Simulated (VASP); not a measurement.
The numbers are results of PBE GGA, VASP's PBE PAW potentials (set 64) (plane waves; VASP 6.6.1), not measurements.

VASP input:

**INCAR**
```
! general
SYSTEM   =  GdN
PREC     =  Accurate
ENCUT    =  650   ! plane-wave cut-off (eV)
LREAL    =  .False.   ! projection in real space or not
LASPH    =  .True.

! electronic loop
EDIFF    =  1E-7   ! SCF stop (eV)
NELM     =  100
ALGO     =  Normal   ! blocked Davidson
LMAXMIX  =  6   ! l cut-off of mixed one-centre charges

! smearing
ISMEAR   =  1
SIGMA    =  0.1   ! width (eV)

! functional
GGA      =  PE   ! PBE

! ions
IBRION   =  6   ! finite differences
NSW      =  1
ISIF     =  3   ! ions, shape and volume
POTIM    =  0.015   ! step
NFREE    =  2

! output
LWAVE    =  .False.
LCHARG   =  .False.
```

File KPOINTS:
```
kpoints
0
G
 11 11 11
0 0 0
```

**POSCAR**
```
GdN
2.490
  0.0000000000   1.0000000000   1.0000000000
  1.0000000000   0.0000000000   1.0000000000
  1.0000000000   1.0000000000   0.0000000000
Gd N
1 1
Cart
  0.0000000000   0.0000000000   0.0000000000
  1.0000000000   1.0000000000   1.0000000000
```

POTCAR, in this order: Gd_3 N (PBE.64 set). Program: vasp_std.

The resulting files:

### OSZICAR
```
...
       N       E                     dE             d eps       ncg     rms          rms(c)
DAV:   1    -0.161737561242E+02   -0.80416E-02   -0.63009E-01  8736   0.667E+00    0.641E-01
DAV:   2    -0.161686626621E+02    0.50935E-02   -0.70585E-03 11007   0.848E-01    0.373E-01
DAV:   3    -0.161656833304E+02    0.29793E-02   -0.29498E-03 11361   0.578E-01    0.851E-02
DAV:   4    -0.161657133657E+02   -0.30035E-04   -0.35390E-04  9971   0.159E-01    0.542E-02
DAV:   5    -0.161657137256E+02   -0.35992E-06   -0.13004E-05 11097   0.291E-02    0.235E-02
DAV:   6    -0.161657145508E+02   -0.82522E-06   -0.18067E-06 11163   0.129E-02    0.203E-03
DAV:   7    -0.161657145573E+02   -0.64734E-08   -0.90103E-08  6497   0.275E-03
   9 F= -.16165715E+02 E0= -.16165701E+02  d E =-.408204E-04
       N       E                     dE             d eps       ncg     rms          rms(c)
DAV:   1    -0.161626799775E+02    0.30346E-02   -0.61238E-01  8823   0.652E+00    0.438E-01
DAV:   2    -0.161630235418E+02   -0.34356E-03   -0.63200E-03 11340   0.795E-01    0.259E-01
DAV:   3    -0.161651425520E+02   -0.21190E-02   -0.14263E-03 11806   0.398E-01    0.528E-02
DAV:   4    -0.161654867444E+02   -0.34419E-03   -0.17636E-04 10286   0.115E-01    0.318E-02
DAV:   5    -0.161655969981E+02   -0.11025E-03   -0.82572E-06 11833   0.236E-02    0.152E-02
DAV:   6    -0.161657046748E+02   -0.10768E-03   -0.10464E-06 11582   0.113E-02    0.138E-03
DAV:   7    -0.161657102569E+02   -0.55821E-05   -0.10791E-07  7239   0.286E-03    0.523E-04
DAV:   8    -0.161657132221E+02   -0.29652E-05   -0.95586E-09  6132   0.110E-03    0.104E-04
DAV:   9    -0.161657141594E+02   -0.93731E-06   -0.19363E-09  5550   0.420E-04    0.635E-05
DAV:  10    -0.161657144948E+02   -0.33534E-06   -0.35792E-10  5409   0.184E-04    0.247E-05
DAV:  11    -0.161657145162E+02   -0.21406E-07   -0.11706E-10  5181   0.849E-05
  10 F= -.16165715E+02 E0= -.16165701E+02  d E =-.407845E-04
       N       E                     dE             d eps       ncg     rms          rms(c)
DAV:   1    -0.161737146571E+02   -0.80002E-02   -0.63904E-01  8733   0.677E+00    0.643E-01
DAV:   2    -0.161686571956E+02    0.50575E-02   -0.75021E-03 10565   0.874E-01    0.373E-01
DAV:   3    -0.161656789661E+02    0.29782E-02   -0.28953E-03 11399   0.574E-01    0.849E-02
DAV:   4    -0.161657116829E+02   -0.32717E-04   -0.28289E-04 10135   0.144E-01    0.472E-02
DAV:   5    -0.161657143226E+02   -0.26397E-05   -0.61325E-06 11942   0.214E-02    0.108E-02
DAV:   6    -0.161657145198E+02   -0.19719E-06   -0.77131E-07 10594   0.774E-03    0.150E-03
DAV:   7    -0.161657145283E+02   -0.84777E-08   -0.44260E-08  6488   0.214E-03
  11 F= -.16165715E+02 E0= -.16165701E+02  d E =-.408015E-04
       N       E                     dE             d eps       ncg     rms          rms(c)
DAV:   1    -0.161698753904E+02   -0.41609E-02   -0.58215E-01  8929   0.632E+00    0.438E-01
DAV:   2    -0.161675877494E+02    0.22876E-02   -0.66831E-03 11060   0.808E-01    0.260E-01
DAV:   3    -0.161657442578E+02    0.18435E-02   -0.14726E-03 11860   0.412E-01    0.486E-02
DAV:   4    -0.161657275005E+02    0.16757E-04   -0.19626E-04 10211   0.121E-01    0.295E-02
DAV:   5    -0.161657207647E+02    0.67358E-05   -0.75421E-06 11652   0.226E-02    0.157E-02
DAV:   6    -0.161657143417E+02    0.64230E-05   -0.12251E-06 11590   0.122E-02    0.160E-03
DAV:   7    -0.161657144588E+02   -0.11711E-06   -0.12146E-07  7582   0.302E-03    0.570E-04
DAV:   8    -0.161657145008E+02   -0.42008E-07   -0.13095E-08  6228   0.121E-03
  12 F= -.16165715E+02 E0= -.16165701E+02  d E =-.407853E-04
       N       E                     dE             d eps       ncg     rms          rms(c)
DAV:   1    -0.161736625383E+02   -0.79481E-02   -0.66267E-01  8639   0.688E+00    0.643E-01
DAV:   2    -0.161686565642E+02    0.50060E-02   -0.80018E-03 10350   0.891E-01    0.373E-01
DAV:   3    -0.161656792394E+02    0.29773E-02   -0.28818E-03 11324   0.573E-01    0.851E-02
DAV:   4    -0.161657122799E+02   -0.33041E-04   -0.30906E-04 10085   0.150E-01    0.496E-02
DAV:   5    -0.161657137276E+02   -0.14477E-05   -0.92884E-06 11515   0.245E-02    0.218E-02
DAV:   6    -0.161657145108E+02   -0.78312E-06   -0.85115E-07 10620   0.101E-02    0.210E-03
DAV:   7    -0.161657145258E+02   -0.14987E-07   -0.48053E-08  6559   0.185E-03
  13 F= -.16165715E+02 E0= -.16165701E+02  d E =-.408158E-04
       N       E                     dE             d eps       ncg     rms          rms(c)
DAV:   1    -0.161653387358E+02    0.37577E-03   -0.59932E-01  2772   0.757E+00    0.445E-01
DAV:   2    -0.161677409325E+02   -0.24022E-02   -0.29884E-02  3466   0.151E+00    0.242E-01
DAV:   3    -0.161678951856E+02   -0.15425E-03   -0.79409E-04  3784   0.297E-01    0.682E-02
DAV:   4    -0.161681346810E+02   -0.23950E-03   -0.13775E-04  3964   0.114E-01    0.281E-02
DAV:   5    -0.161681779720E+02   -0.43291E-04   -0.14568E-05  3456   0.350E-02    0.874E-03
DAV:   6    -0.161681898094E+02   -0.11837E-04   -0.23406E-06  3931   0.131E-02    0.245E-03
DAV:   7    -0.161681948351E+02   -0.50257E-05   -0.10115E-07  2321   0.348E-03    0.631E-04
DAV:   8    -0.161681963895E+02   -0.15544E-05   -0.24214E-08  2091   0.159E-03    0.248E-04
DAV:   9    -0.161681970815E+02   -0.69203E-06   -0.37708E-09  1881   0.709E-04    0.674E-05
DAV:  10    -0.161681971890E+02   -0.10749E-06   -0.69375E-10  1833   0.256E-04    0.264E-05
DAV:  11    -0.161681972475E+02   -0.58416E-07   -0.22087E-10  1764   0.138E-04
  14 F= -.16168197E+02 E0= -.16168180E+02  d E =-.518668E-04
       N       E                     dE             d eps       ncg     rms          rms(c)
DAV:   1    -0.161643908014E+02    0.38064E-02   -0.93313E-01  2772   0.913E+00    0.621E-01
DAV:   2    -0.161682229861E+02   -0.38322E-02   -0.39739E-02  3336   0.169E+00    0.332E-01
DAV:   3    -0.161681921082E+02    0.30878E-04   -0.54281E-04  3579   0.229E-01    0.925E-02
DAV:   4    -0.161681993042E+02   -0.71960E-05   -0.50339E-05  3485   0.688E-02    0.363E-02
DAV:   5    -0.161681972456E+02    0.20586E-05   -0.81209E-06  3340   0.279E-02    0.721E-03
DAV:   6    -0.161681972463E+02   -0.64483E-09   -0.15052E-06  3555   0.107E-02    0.169E-03
DAV:   7    -0.161681972549E+02   -0.85962E-08   -0.44284E-08  2049   0.214E-03
  15 F= -.16168197E+02 E0= -.16168180E+02  d E =-.518660E-04
       N       E                     dE             d eps       ncg     rms          rms(c)
DAV:   1    -0.161657640613E+02    0.24332E-02   -0.11761E+00  2772   0.104E+01    0.141E-01
DAV:   2    -0.161682914324E+02   -0.25274E-02   -0.26783E-02  3269   0.157E+00    0.661E-02
DAV:   3    -0.161682209670E+02    0.70465E-04   -0.23678E-04  3656   0.155E-01    0.396E-02
DAV:   4    -0.161681965339E+02    0.24433E-04   -0.11352E-04  3369   0.906E-02    0.113E-02
DAV:   5    -0.161681980322E+02   -0.14983E-05   -0.16888E-05  3258   0.346E-02    0.816E-03
DAV:   6    -0.161681977247E+02    0.30745E-06   -0.14598E-06  3734   0.121E-02    0.914E-04
DAV:   7    -0.161681977444E+02   -0.19650E-07   -0.21266E-07  3043   0.390E-03
  16 F= -.16168198E+02 E0= -.16168180E+02  d E =-.518674E-04
       N       E                     dE             d eps       ncg     rms          rms(c)
DAV:   1    -0.161680702237E+02    0.12750E-03   -0.27553E+00  2784   0.122E+01    0.547E-01
DAV:   2    -0.161687113518E+02   -0.64113E-03   -0.20817E-02  3452   0.129E+00    0.385E-01
DAV:   3    -0.161682214310E+02    0.48992E-03   -0.23118E-03  3384   0.385E-01    0.121E-01
DAV:   4    -0.161682037382E+02    0.17693E-04   -0.46573E-04  3439   0.169E-01    0.443E-02
DAV:   5    -0.161681982546E+02    0.54836E-05   -0.20193E-05  3327   0.453E-02    0.239E-02
DAV:   6    -0.161681977212E+02    0.53342E-06   -0.65728E-06  3337   0.232E-02    0.337E-03
DAV:   7    -0.161681977257E+02   -0.44507E-08   -0.65985E-07  3360   0.711E-03
  17 F= -.16168198E+02 E0= -.16168180E+02  d E =-.518722E-04
```

File OUTCAR:
```
------------------------ aborting loop because EDIFF is reached ----------------------------------------
  FORCE on cell =-STRESS in cart. coord.  units (eV):
  Direction    XX          YY          ZZ          XY          YZ          ZX
  --------------------------------------------------------------------------------------
  Total       -0.0016354     -0.0112182     -0.0112182     -0.0000000      0.0000000      0.0000000
  in kB       -0.0848605     -0.5821107     -0.5821107     -0.0000000      0.0000000      0.0000000
  external PRESSURE =      -0.4163606 kB  Pullay stress =       0.0000000 kB
  volume of cell :       30.88
      direct lattice vectors                 reciprocal lattice vectors
     0.000000000  2.490000000  2.490000000    -0.200803213  0.200803213  0.200803213
     2.490000000  0.000000000  2.490000000     0.200803213 -0.200803213  0.200803213
     2.490000000  2.490000000  0.000000000     0.200803213  0.200803213 -0.200803213
 POSITION                                       TOTAL-FORCE (eV/Angst)
 -----------------------------------------------------------------------------------
      0.00000      0.00000      0.00000         0.002605      0.000000      0.000000
      2.47500      2.49000      2.49000        -0.002605      0.000000      0.000000
 -----------------------------------------------------------------------------------
    total drift:                               -0.000122      0.000000      0.000000
  FREE ENERGIE OF THE ION-ELECTRON SYSTEM (eV)
  ---------------------------------------------------
  free  energy   TOTEN  =       -16.1681977257 eV

  energy  without entropy=      -16.1681458534  energy(sigma->0) =      -16.16818043

   1 f  =    0.000364 THz     0.002286 2PiTHz    0.012136 cm-1     0.001505 meV
             X         Y         Z           dx          dy          dz
      0.000000  0.000000  0.000000     0.000000   -0.958193    0.000000
      2.490000  2.490000  2.490000     0.000000   -0.286124    0.000000

   2 f  =    0.000364 THz     0.002286 2PiTHz    0.012136 cm-1     0.001505 meV
             X         Y         Z           dx          dy          dz
      0.000000  0.000000  0.000000    -0.958193    0.000000    0.000000
      2.490000  2.490000  2.490000    -0.286124    0.000000    0.000000

   3 f  =    0.000364 THz     0.002286 2PiTHz    0.012136 cm-1     0.001505 meV
             X         Y         Z           dx          dy          dz
      0.000000  0.000000  0.000000     0.000000    0.000000   -0.958193
      2.490000  2.490000  2.490000     0.000000    0.000000   -0.286124

   4 f/i=    1.814737 THz    11.402331 2PiTHz   60.533122 cm-1     7.505147 meV
             X         Y         Z           dx          dy          dz
      0.000000  0.000000  0.000000     0.000000    0.286124    0.000000
      2.490000  2.490000  2.490000     0.000000   -0.958193    0.000000

   5 f/i=    1.814737 THz    11.402331 2PiTHz   60.533122 cm-1     7.505147 meV
             X         Y         Z           dx          dy          dz
      0.000000  0.000000  0.000000     0.000000    0.000000   -0.286124
      2.490000  2.490000  2.490000     0.000000    0.000000    0.958193

   6 f/i=    1.814737 THz    11.402331 2PiTHz   60.533122 cm-1     7.505147 meV
             X         Y         Z           dx          dy          dz
      0.000000  0.000000  0.000000    -0.286124    0.000000    0.000000
      2.490000  2.490000  2.490000     0.958193    0.000000    0.000000

 ELASTIC MODULI CONTR FROM IONIC RELAXATION (kBar)
 Direction    XX          YY          ZZ          XY          YZ          ZX
 --------------------------------------------------------------------------------
 XX           0.0000      0.0000      0.0000      0.0000      0.0000      0.0000
 YY           0.0000      0.0000      0.0000      0.0000      0.0000      0.0000
 ZZ           0.0000      0.0000      0.0000      0.0000      0.0000      0.0000
 XY           0.0000      0.0000      0.0000      0.0000      0.0000      0.0000
 YZ           0.0000      0.0000      0.0000      0.0000      0.0000      0.0000
 ZX           0.0000      0.0000      0.0000      0.0000      0.0000      0.0000
 --------------------------------------------------------------------------------

 TOTAL ELASTIC MODULI (kBar)
 Direction    XX          YY          ZZ          XY          YZ          ZX
 --------------------------------------------------------------------------------
 XX        3160.8073    761.4554    761.4554     -0.0000     -0.0000      0.0000
 YY         761.4554   3160.8073    761.4554     -0.0000      0.0000      0.0000
 ZZ         761.4554    761.4554   3160.8073      0.0000     -0.0000      0.0000
 XY          -0.0000     -0.0000      0.0000   1131.8246      0.0000      0.0000
 YZ          -0.0000      0.0000     -0.0000      0.0000   1131.8246      0.0000
 ZX           0.0000      0.0000      0.0000      0.0000      0.0000   1131.8246
 --------------------------------------------------------------------------------
```
(Selected blocks of OUTCAR.)

The 4f electrons are frozen in the core of the lanthanide potential, so 4f levels, which can set the real gap, and their magnetism are missing. Finite-difference elastic constants of metals are sensitive to mesh and smearing; shear constants can be off by tens of GPa.

The compound is GdN in the rock salt structure. The cell was not relaxed at this level. The run was not spin-polarised, whereas real GdN is a ferromagnet. The three optical modes at Γ come out imaginary (f/i, 60.5 cm-1), so in this run the rock salt cell is a saddle point held by symmetry, and the elastic moduli are those of that cell. Only one k-mesh and smearing were run, so this does not show that real GdN is unstable in rock salt.
